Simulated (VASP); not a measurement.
Consider the following.

```
CoSi63
1.0
   10.93707     0.00000     0.00000
    0.00000    10.93707     0.00000
    0.00000     0.00000    10.93707
Si Co
63 1
Direct
  0.50000   0.00000   0.00000
  0.62500   0.12500   0.12500
  0.75000   0.25000   0.00000
  0.87500   0.37500   0.12500
  0.75000   0.00000   0.25000
  0.87500   0.12500   0.37500
  0.00000   0.00000   0.00000
  0.12500   0.12500   0.12500
  0.25000   0.25000   0.00000
  0.37500   0.37500   0.12500
  0.50000   0.50000   0.00000
  0.62500   0.62500   0.12500
  0.75000   0.75000   0.00000
  0.87500   0.87500   0.12500
  0.25000   0.00000   0.25000
  0.37500   0.12500   0.37500
  0.50000   0.25000   0.25000
  0.62543   0.37930   0.37866
  0.75000   0.50000   0.25000
  0.87500   0.62500   0.37500
  0.50000   0.00000   0.50000
  0.62500   0.12500   0.62500
  0.75000   0.25000   0.50000
  0.87500   0.37500   0.62500
  0.75000   0.00000   0.75000
  0.87500   0.12500   0.87500
  0.00000   0.50000   0.00000
  0.12500   0.62500   0.12500
  0.25000   0.75000   0.00000
  0.37500   0.87500   0.12500
  0.00000   0.25000   0.25000
  0.12500   0.37500   0.37500
  0.25000   0.50000   0.25000
  0.37597   0.62676   0.37537
  0.50000   0.75000   0.25000
  0.62500   0.87500   0.37500
  0.00000   0.00000   0.50000
  0.12500   0.12500   0.62500
  0.25000   0.25000   0.50000
  0.37612   0.37931   0.62652
  0.62281   0.62123   0.62660
  0.75000   0.75000   0.50000
  0.87500   0.87500   0.62500
  0.25000   0.00000   0.75000
  0.37500   0.12500   0.87500
  0.50000   0.25000   0.75000
  0.62500   0.37500   0.87500
  0.75000   0.50000   0.75000
  0.87500   0.62500   0.87500
  0.00000   0.75000   0.25000
  0.12500   0.87500   0.37500
  0.00000   0.50000   0.50000
  0.12500   0.62500   0.62500
  0.25000   0.75000   0.50000
  0.37500   0.87500   0.62500
  0.00000   0.25000   0.75000
  0.12500   0.37500   0.87500
  0.25000   0.50000   0.75000
  0.37500   0.62500   0.87500
  0.50000   0.75000   0.75000
  0.62500   0.87500   0.87500
  0.00000   0.75000   0.75000
  0.12500   0.87500   0.87500
  0.49951   0.49746   0.50355
```
Cell charge +1.
Starting moments: 3.0 μB on Co and zero on every Si (μB, first Si sites, in the order of the atoms Si Si Si Si Si Si Si Si Si Si Si Si Si Si Si Si Si Si Si Si Si Si Si Si Si Si Si Si Si Si Si Si Si Si Si Si Si Si Si Si Si Si Si Si Si Si Si Si Si Si Si Si Si Si Si Si Si Si Si Si): 0.0 0.0 0.0 0.0 0.0 0.0 0.0 0.0 0.0 0.0 0.0 0.0 0.0 0.0 0.0 0.0 0.0 0.0 0.0 0.0 0.0 0.0 0.0 0.0 0.0 0.0 0.0 0.0 0.0 0.0 0.0 0.0 0.0 0.0 0.0 0.0 0.0 0.0 0.0 0.0 0.0 0.0 0.0 0.0 0.0 0.0 0.0 0.0 0.0 0.0 0.0 0.0 0.0 0.0 0.0 0.0 0.0 0.0 0.0 0.0.

Method: PBE GGA, VASP's PBE PAW potentials (set 64) (plane waves; VASP). Run with PREC = Normal, LREAL = Auto, ISYM = 0, NELECT = 260.0, EDIFF = 1E-5, 400 eV cut-off, 1×1×1 Γ-centred mesh, Gaussian smearing of 0.050 eV, potentials Si Co.

The cell is charged, with a uniform compensating background. The supercell is sampled at Γ alone, which is coarse: total energies, pressure and levels can be off, energies of defects by several tenths of an eV.

### Question
The ions are relaxed. Give the cell that the relaxation ends in.

### Answer

```
CoSi63
1.0
   10.93707     0.00000     0.00000
    0.00000    10.93707     0.00000
    0.00000     0.00000    10.93707
Si Co
63 1
Cartesian
  5.46958   0.00191   0.00203
  6.84502   1.37373   1.37650
  8.20451   2.73175   0.00086
  9.56429   4.09136   1.37499
  8.20384  10.93443   2.73460
  9.56459   1.37368   4.09162
  0.00016  10.93676  10.93676
  1.36612   1.36617   1.36628
  2.73458   2.73386   0.00410
  4.10540   4.10408   1.36828
  5.46838   5.46766   0.00158
  6.83358   6.83331   1.36621
  8.20392   8.20415   0.00223
  9.57124   9.57164   1.36613
  2.73457   0.00481   2.73483
  4.10537   1.36898   4.10541
  5.46007   2.75487   2.75535
  6.77325   4.17131   4.17153
  8.18683   5.48144   2.75189
  9.57093   6.83419   4.10514
  5.46852   0.00087   5.46802
  6.83321   1.36611   6.83333
  8.18692   2.75159   5.48091
  9.57391   4.10312   6.83426
  8.20333   0.00202   8.20343
  9.57117   1.36557   9.57141
 10.93655   5.46881   0.00322
  1.37238   6.84559   1.37449
  2.73219   8.20528   0.00037
  4.09139   9.56695   1.37388
  0.00342   2.73403   2.73410
  1.36759   4.10421   4.10431
  2.75209   5.45842   2.75167
  4.16206   6.77858   4.16226
  5.48102   8.18803   2.74995
  6.83413   9.57027   4.10594
 10.93557  10.93697   5.46953
  1.37286   1.37218   6.84564
  2.75156   2.75209   5.45978
  4.15906   4.16471   6.78312
  6.77345   6.76998   6.78112
  8.18497   8.18392   5.46097
  9.56281   9.56443   6.84566
  2.73347  10.93537   8.20405
  4.09099   1.37258   9.56606
  5.48051   2.74958   8.18901
  6.83426   4.10203   9.57492
  8.18934   5.45443   8.19065
  9.56574   6.84626   9.56621
 10.93488   8.20437   2.73424
  1.37286   9.56658   4.09162
  0.00056   5.46820   5.46757
  1.36385   6.83455   6.83312
  2.74980   8.18830   5.48084
  4.10423   9.57218   6.83397
 10.93666   2.73221   8.20465
  1.37147   4.09054   9.56806
  2.74607   5.48381   8.19169
  4.10293   6.83513   9.57529
  5.45662   8.18747   8.18914
  6.84584   9.56583   9.56566
  0.00091   8.20496   8.20356
  1.36582   9.57155   9.57108
  5.46146   5.47105   5.47721
```
Cell charge +1. The cell ends with 0.00 μB, on the first 30 sites 0.00 0.00 0.00 0.00 0.00 0.00 0.00 0.00 0.00 0.00 0.00 0.00 0.00 0.00 0.00 0.00 0.00 0.00 0.00 0.00 0.00 0.00 0.00 0.00 0.00 0.00 0.00 0.00 0.00 0.00 μB.

### Question
How much energy does the relaxation gain?

### Answer
The energy (σ→0) changes by -3.3 meV/atom, in 8 ionic steps.

The cell is a supercell with a defect, built from Si (diamond): Co_Si, charge +1.
